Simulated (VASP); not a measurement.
Input of a VASP 6.6.1 run:

The input INCAR:

```
SYSTEM = NdN
ALGO = Normal
EDIFF = 1E-6
ENCUT = 520
GGA = PE
ISIF = 2
ISMEAR = 0
ISPIN = 2
LASPH = .True.
LCHARG = .True.
LELF = .True.
LMAXMIX = 6
LORBIT = 11
LREAL = .False.
LVHAR = .True.
LWAVE = .False.
MAGMOM = 3.2 -0.18
NBANDS = 20
NELM = 150
PREC = Accurate
SIGMA = 0.05
```

KPOINTS

```
k-points
0
Gamma
  6 6 6
  0 0 0
```

POSCAR

```
NdN
1.0
    0.0000000000      2.5660021500      2.5660021500
    2.5660021500      0.0000000000      2.5660021500
    2.5660021500      2.5660021500      0.0000000000
Nd N
1 1
Direct
    0.5000000000      0.5000000000      0.5000000000
    0.0000000000      0.0000000000      0.0000000000
```

Potentials or basis: VASP PAW PBE potentials, release 64 (Nd, N).

Launch:

```sh
$ cat potpaw_PBE.64/Nd/POTCAR potpaw_PBE.64/N/POTCAR > POTCAR
$ mpirun -np 1 vasp_std > vasp.out
```

(1) Estimate the net moment.

(2) Estimate the pressure.

(3) Estimate the site moments.

## Answers

(1) 2.99 μB per cell.

(2) -2.3 GPa.

(3) Nd +2.84; N -0.13 μB.

Caveat: the magnetic or orbital state may not be the lowest.

Cost: the PBE single point behind this (2 atoms in its input) took 28 s on one MPI rank of Intel Xeon 6975P-C (Granite Rapids). The host was shared with other jobs, which can slow a run.
